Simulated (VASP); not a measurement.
A cell of MnSb (NiAs type) near equilibrium:

```xyz
4
Lattice="2.0397 -3.5329 0.0000 2.0397 3.5329 0.0000 0.0000 0.0000 5.5961" Properties=species:S:1:pos:R:3 pbc="T T T"
Mn     0.0000     0.0000     2.7981
Mn     0.0000     0.0000     0.0000
Sb     2.0397     1.1776     1.3990
Sb     2.0397    -1.1776     4.1971
```
Starting moments (μB, in the order of the record's atoms Mn Mn Sb Sb): 3.2 3.2 -0.1 -0.1.

Computed with PBE GGA, VASP's PBE PAW potentials (set 64) (plane waves; VASP).

```csv
run,ΔE (meV/atom),σxx,σyy,σzz,"largest shear component, with its sign (GPa)",largest force (eV/Å),moment (μB)
as it is,0.0,0.14,0.14,-0.13,0.00,0.000,6.25
after one change,8.0,0.22,0.36,0.06,-0.18,0.634,6.24
```
Stress is in GPa, positive when the cell is compressed.

**Question.** Name the change that produced these shifts.
(A) atom 4 (Sb) moved by -0.050 Å along y
(B) atom 2 (Mn) moved by 0.100 Å along y
(C) isotropic strain of +1.0 %

**Answer.** B, atom 2 (Mn) moved by 0.100 Å along y

The compound is MnSb in the NiAs type structure. The spin order is the one that the start imposed; others were not tried in this run.
